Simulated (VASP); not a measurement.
```
H
1.0
    0.00000     2.54050     2.54050
    2.54050     0.00000     2.54050
    2.54050     2.54050     0.00000
H
1
Cartesian
  0.00000   0.00000   0.00000
```

These are r2SCAN meta-GGA, VASP's PBE PAW potentials (set 64) (plane waves; VASP) values and carry that method's errors. Numerical set-up: 400 eV cut-off, 8×8×8 Γ-centred mesh, Gaussian smearing of 0.050 eV, potentials H.

Energy and stress use the plane-wave basis of the starting cell. The run has no spin polarisation. The cell is a hypothetical crystal of single H atoms: real solid hydrogen at ordinary pressure consists of H₂ molecules.

Task: The ions, cell shape and volume are relaxed with the symmetry kept. Predict the relaxed structure.

Result: 
```
H
1.0
    0.00000     1.13766     1.13766
    1.13766     0.00000     1.13766
    1.13766     1.13766     0.00000
H
1
Direct
  0.00000   0.00000   0.00000
```
Space group Fm-3m (225), at a tolerance of 0.03 Å.

The starting cell comes from an H entry (Fm-3m) of the Crystallography Open Database, taken with one H atom per lattice point. The relaxed cell is a metal of single atoms, not the molecular solid found in nature at ordinary pressure. Symmetry was kept, so distortions that lower it aren't found. The k-mesh is coarse (spacing up to 0.60 per Å, 2π included), so the numbers may not be converged in it.
